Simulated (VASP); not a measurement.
Computed with PBEsol GGA, VASP's PBE PAW potentials (set 64) (plane waves; VASP 6.6.1).

The input files of a VASP run:

File POSCAR:
```
Ga4AsSb3
4.244360
  0.0000000000   0.7071068511   0.7071068511
  0.7071068511   0.0000000000   0.7071068511
  2.8275407844   2.8275407844   0.0008866201
Ga Sb As
4 3 1
Cart
  2.8073424238   2.8073424238   0.0210849807
  0.6993516416   0.6993516416   0.0077552097
  2.1270608600   2.1270608600   1.4084733957
  2.8483209026   2.8483209026   1.3943202041
  0.3408354184   0.3408354184   0.3662714325
  1.0608828063   1.0608828063   0.3533308959
  1.7806138721   1.7806138721   0.3407066811
  2.4739609618   2.4739609618   0.3544664425
```

**KPOINTS**
```
Automatic
0
G
 10 10 3
```

**INCAR**
```
ALGO = Normal
EDIFF = 1E-7
ENCUT = 400
GGA = PS
ISIF = 2
ISMEAR = -5
LASPH = T
LCHARG = T
LEFG = T
LMAXMIX = 4
LORBIT = 11
LREAL = F
LWAVE = F
NEDOS = 601
NELM = 100
PREC = Accurate
SYSTEM = Ga4AsSb3
```

POTCAR, in this order: Ga_d Sb As (PBE.64 set). Program: vasp_std.

What VASP printed:

File OSZICAR:
```
       N       E                     dE             d eps       ncg     rms          rms(c)
DAV:   1     0.529464787610E+03    0.52946E+03   -0.28041E+04  6819   0.186E+03
DAV:   2     0.447280103734E+02   -0.48474E+03   -0.47499E+03  7410   0.473E+02
DAV:   3    -0.296547951505E+02   -0.74383E+02   -0.72605E+02  7838   0.149E+02
DAV:   4    -0.337371471386E+02   -0.40824E+01   -0.40560E+01  8100   0.365E+01
DAV:   5    -0.338537800859E+02   -0.11663E+00   -0.11646E+00  9097   0.604E+00    0.630E+00
DAV:   6    -0.334611327230E+02    0.39265E+00   -0.64364E-01  8898   0.921E+00    0.374E+00
DAV:   7    -0.333558622963E+02    0.10527E+00   -0.43990E-01  8108   0.430E+00    0.592E-01
DAV:   8    -0.333545099214E+02    0.13524E-02   -0.79954E-02  8601   0.323E+00    0.213E-01
DAV:   9    -0.333557437726E+02   -0.12339E-02   -0.83706E-03  8210   0.996E-01    0.883E-02
DAV:  10    -0.333559253226E+02   -0.18155E-03   -0.10466E-03  8197   0.392E-01    0.418E-02
DAV:  11    -0.333560315609E+02   -0.10624E-03   -0.30932E-04  7429   0.233E-01    0.131E-02
DAV:  12    -0.333560455599E+02   -0.13999E-04   -0.62645E-05  8259   0.129E-01    0.805E-03
DAV:  13    -0.333560520548E+02   -0.64949E-05   -0.30362E-05  8719   0.330E-02    0.284E-03
DAV:  14    -0.333560527493E+02   -0.69451E-06   -0.23445E-06  7487   0.157E-02    0.106E-03
DAV:  15    -0.333560528336E+02   -0.84328E-07   -0.33455E-07  7305   0.486E-03
   1 F= -.33356053E+02 E0= -.33356053E+02  d E =0.000000E+00
```

**OUTCAR**
```
------------------------ aborting loop because EDIFF is reached ----------------------------------------
  FORCE on cell =-STRESS in cart. coord.  units (eV):
  Direction    XX          YY          ZZ          XY          YZ          ZX
  --------------------------------------------------------------------------------------
  Total        0.0289859      0.0289859      0.0289859      0.0132961     -0.0132961     -0.0132961
  in kB        0.2148422      0.2148422      0.2148422      0.0985503     -0.0985503     -0.0985503
  external PRESSURE =       0.2148422 kB  Pullay stress =       0.0000000 kB
  volume of cell :      216.16
      direct lattice vectors                 reciprocal lattice vectors
     0.000000000  3.001216035  3.001216035    -0.166625261  0.166573013  0.166625261
     3.001216035  0.000000000  3.001216035     0.166573013 -0.166625261  0.166625261
    12.001101004 12.001101004  0.003763135     0.041669377  0.041669377 -0.041669377
 POSITION                                       TOTAL-FORCE (eV/Angst)
 -----------------------------------------------------------------------------------
     11.91537     11.91537      0.08949         0.014630      0.014630     -0.014630
      2.96830      2.96830      0.03292         0.011235      0.011235     -0.011235
      9.02801      9.02801      5.97807        -0.002044     -0.002044      0.002044
     12.08930     12.08930      5.91800        -0.011893     -0.011893      0.011893
      1.44663      1.44663      1.55459         0.003560      0.003560     -0.003560
      4.50277      4.50277      1.49966        -0.007086     -0.007086      0.007086
      7.55757      7.55757      1.44608        -0.012055     -0.012055      0.012055
     10.50038     10.50038      1.50448         0.003653      0.003653     -0.003653
 -----------------------------------------------------------------------------------
    total drift:                               -0.000171     -0.000171      0.000178
  FREE ENERGIE OF THE ION-ELECTRON SYSTEM (eV)
  ---------------------------------------------------
  free  energy   TOTEN  =       -33.3560528336 eV

  energy  without entropy=      -33.3560528336  energy(sigma->0) =      -33.35605283

 total charge

# of ion       s       p       d       tot
------------------------------------------
    1        0.904   0.803   9.974  11.680
    2        0.909   0.794   9.966  11.668
    3        0.908   0.795   9.966  11.669
    4        0.902   0.698   9.971  11.571
    5        1.128   1.359   0.029   2.516
    6        1.129   1.352   0.029   2.511
    7        1.129   1.357   0.029   2.515
    8        1.227   1.513   0.027   2.766
--------------------------------------------------
tot          8.237   8.670  39.990  56.897

 Electric field gradients after diagonalization (V/A^2)
 (convention: |V_zz| > |V_xx| > |V_yy|)
----------------------------------------------------------------------
 ion       V_xx      V_yy      V_zz     asymmetry (V_yy - V_xx)/ V_zz
----------------------------------------------------------------------
   1       2.788     2.776    -5.564       0.002
   2      -2.093    -2.087     4.180       0.001
   3      -3.522    -3.513     7.035       0.001
   4       5.769     5.756   -11.525       0.001
   5     -15.317   -15.317    30.634       0.000
   6     -13.379   -13.378    26.757       0.000
   7      -6.482    -6.481    12.963       0.000
   8      25.417    25.417   -50.834       0.000
```
(Selected blocks of OUTCAR.)

PBEsol gives no gap here, though real GaAs–GaSb alloys are semiconductors: such functionals underestimate gaps. For a metal, as this run finds, the tetrahedron method with Blöchl corrections gives inexact stress and forces.

The structure was generated: Ga4AsSb3 was put into an ordered model structure (R3m), which need not be its known phase. It was relaxed first.
